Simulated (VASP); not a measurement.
Computed results, one entry a study.

```
HfO2 (111), 5 units in VASP
1.0
     3.59210    0.00000    0.00000
    -1.79605    3.11085    0.00000
     0.00000    0.00000   31.19823
O Hf
10 5
Direct
  0.66667 0.33333 0.28965
  0.00000 0.00000 0.33782
  0.33333 0.66667 0.38288
  0.66667 0.33333 0.42952
  0.00000 0.00000 0.47685
  0.33333 0.66667 0.52315
  0.66667 0.33333 0.57048
  0.00000 0.00000 0.61712
  0.33333 0.66667 0.66218
  0.66667 0.33333 0.71035
  0.33333 0.66667 0.31472
  0.00000 0.00000 0.40632
  0.66667 0.33333 0.50000
  0.33333 0.66667 0.59368
  0.00000 0.00000 0.68528
# method: PBE; plane waves and PAW (O, Hf) (and 1 further level or step)
# program: VASP 6.6.1
# settings of one run: PAW datasets (O, Hf), PAW release PBE 64, 12×12×1 k-mesh, ENCUT 400 eV, ISMEAR 0, SIGMA 0.05 eV
# notes: Values taken over the cell’s volume include its vacuum. Semilocal band edges put the ionisation potential too low and the gap too small. Spin-orbit coupling is left out, which matters for the heavy elements here. The cell in the plane was kept as given and was not relaxed here.
# ionisation potential of the clean slab: 6.87 eV
# polarisability per area of the slab or monolayer: 0.967 Å
```

Wall times in the study that this comes from, which may hold more runs than are used here (VASP, PBE, HfO2, 15 atoms, k-mesh 12×12×1), all on 4 MPI ranks of Intel Xeon 6975P-C (Granite Rapids), shared host:

| run | cutoff | runs | wall time |
| --- | --- | --- | --- |
| relaxation of atoms | 400 eV | 1 | 5.2 min |
| SCF and DOS | 400 eV | 1 | 58 s |
| SCF | 400 eV | 2 | 41 to 47 s each |
| SCF | 350 eV | 1 | 32 s |

[Lines on the potential files, build, host, timing and source positions are cut from VASP's logs without a mark.]

[Logs are printed without paths, hosts, clocks, repeated set-up lines and the standing remarks that a program may print on its own settings, such as how far it seeks lower states.]

[Hosts, paths, dates, database ids (printed as entryN), source tags and the programs' standing remarks are cut or masked in the printed files.]

[Runs that stopped without an error message from VASP are left out.]

[In band tables of VASP the shares of atoms and orbitals are scaled to a sum of 1 inside the atoms' spheres.]
